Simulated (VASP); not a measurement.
Input:

```yaml
crystal:
  lattice:
    - [4.05666, 0.00000, 0.00000]
    - [0.00000, 4.05666, 0.00000]
    - [0.00000, 0.00000, 5.45208]
  atoms:
    - { symbol: Pb, position: [0.50000, 0.00000, 0.78147] }
    - { symbol: Pb, position: [0.00000, 0.50000, 0.21853] }
    - { symbol: O, position: [0.50000, 0.50000, 0.00000] }
    - { symbol: O, position: [0.00000, 0.00000, 0.00000] }
```

Calculation: PBE GGA, VASP's PBE PAW potentials (set 64) (plane waves; VASP). Run with 600 eV cut-off, 6×6×4 Γ-centred mesh, Gaussian smearing of 0.050 eV, potentials Pb_d O.

Without a dispersion term in the relaxation, distances and binding between the weakly bound layers, chains or molecules are unreliable, and so is what depends on them. Unless said otherwise, spin-orbit coupling is left out, though it shifts the bands of the heavy elements here.

Each row applies one change to this cell, which was relaxed at other settings and keeps the small stress of the first row; at a fixed cut-off the stress holds a Pulay part, so it need not integrate to ΔE exactly. Stress is in GPa, positive when the cell is compressed; gaps are those on the k-mesh, and 0.00 means metallic.

```csv
change,ΔE (meV/atom),σxx,σyy,σzz,"largest shear component, with its sign (GPa)",largest force (eV/Å),gap (eV)
none,0.0,0.04,0.04,0.07,0.00,0.014,1.68
atom 3 (O) moved by 0.200 Å along x,30.6,1.54,0.36,0.55,1.20,1.339,1.68
atom 4 (O) moved by -0.075 Å along y,?,?,?,?,?,?,?
isotropic strain of +2.0 % with the ions relaxed,4.4,-1.87,-1.87,-0.19,0.00,0.004,1.63
atom 2 (Pb) moved by -0.050 Å along x,1.3,0.13,0.04,0.11,0.51,0.202,1.68
atom 4 (O) moved by 0.200 Å along x,30.6,1.54,0.36,0.55,-1.20,1.339,1.68
atom 2 (Pb) moved by 0.150 Å along x,?,?,?,?,?,?,?
atom 4 (O) moved by 0.150 Å along y,16.9,0.22,0.88,0.33,0.82,0.947,1.68
uniaxial strain of -4.0 % along x with the ions relaxed,7.9,2.53,2.45,0.47,0.00,0.008,1.49
```

### Question
Fill in the missing entries.

### Answer

- atom 2 (Pb) moved by 0.150 Å along x, ΔE (meV/atom): 11.7
- atom 2 (Pb) moved by 0.150 Å along x, σxx: 0.85
- atom 2 (Pb) moved by 0.150 Å along x, σyy: 0.07
- atom 2 (Pb) moved by 0.150 Å along x, σzz: 0.48
- atom 2 (Pb) moved by 0.150 Å along x, largest shear component, with its sign (GPa): -1.63
- atom 2 (Pb) moved by 0.150 Å along x, largest force (eV/Å): 0.671
- atom 2 (Pb) moved by 0.150 Å along x, gap (eV): 1.69
- atom 4 (O) moved by -0.075 Å along y, ΔE (meV/atom): 4.1
- atom 4 (O) moved by -0.075 Å along y, σxx: 0.08
- atom 4 (O) moved by -0.075 Å along y, σyy: 0.25
- atom 4 (O) moved by -0.075 Å along y, σzz: 0.13
- atom 4 (O) moved by -0.075 Å along y, largest shear component, with its sign (GPa): -0.38
- atom 4 (O) moved by -0.075 Å along y, largest force (eV/Å): 0.446
- atom 4 (O) moved by -0.075 Å along y, gap (eV): 1.68

Failed runs are left out, and for metals the shear rows, which the mesh's noise covers.

The compound is PbO in the litharge structure.
